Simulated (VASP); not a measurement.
```xyz
4
Lattice="1.8600 -3.2216 0.0000 1.8600 3.2216 0.0000 0.0000 0.0000 5.7000" Properties=species:S:1:pos:R:3 pbc="T T T"
Mn     0.0000     0.0000     2.8500
Mn     0.0000     0.0000     0.0000
As     1.8600     1.0739     1.4250
As     1.8600    -1.0739     4.2750
```
Starting moments (μB, in the order of the record's atoms Mn Mn As As): 3.6 3.6 0.0 0.0.

The base run (VASP): PBE GGA, plane waves, VASP's PBE PAW potentials (set 64). Numerical set-up: 400 eV cut-off, 9×9×5 Γ-centred mesh, first-order Methfessel-Paxton smearing of 0.10 eV, potentials Mn_pv As.

One setting is varied; ΔE counts from the most expensive setting. The base run took about 40 core-seconds. Times come from single runs on busy shared machines, so they are rough: good to a factor of about 2.

Pressures at a finite cut-off, here 400 eV, hold a Pulay part, which wasn't tested here.

```json
[
 {"setting": "KPOINTS 2×2×1 Γ-centred mesh", "cost over the base run": "about 1/4", "electronic steps": "17", "ΔE (meV/atom)": "-68.4", "pressure (GPa)": "-6.27"},
 {"setting": "KPOINTS 3×3×2 Γ-centred mesh", "cost over the base run": "about 1/3", "electronic steps": "17", "ΔE (meV/atom)": "20.1", "pressure (GPa)": "-6.16"},
 {"setting": "KPOINTS 5×5×3 Γ-centred mesh", "cost over the base run": "about 1/2", "electronic steps": "16", "ΔE (meV/atom)": "5.5", "pressure (GPa)": "-3.45"},
 {"setting": "KPOINTS 6×6×3 Γ-centred mesh", "cost over the base run": "about 1/2", "electronic steps": "16", "ΔE (meV/atom)": "13.5", "pressure (GPa)": "-4.08"},
 {"setting": "KPOINTS 7×7×4 Γ-centred mesh", "cost over the base run": "within a factor of 2", "electronic steps": "15", "ΔE (meV/atom)": "-3.6", "pressure (GPa)": "-4.07"},
 {"setting": "base run", "cost over the base run": "reference", "electronic steps": "15", "ΔE (meV/atom)": "-0.4", "pressure (GPa)": "-4.58"},
 {"setting": "KPOINTS 10×10×6 Γ-centred mesh", "cost over the base run": "within a factor of 2", "electronic steps": "16", "ΔE (meV/atom)": "0.2", "pressure (GPa)": "-4.22"},
 {"setting": "KPOINTS 11×11×6 Γ-centred mesh", "cost over the base run": "within a factor of 2", "electronic steps": "16", "ΔE (meV/atom)": "0.0", "pressure (GPa)": "-3.95"}
]
```

Left out are runs that failed, have no time on record or changed the cell.

The compound is MnAs in the NiAs type structure. The cell was not relaxed at this level.
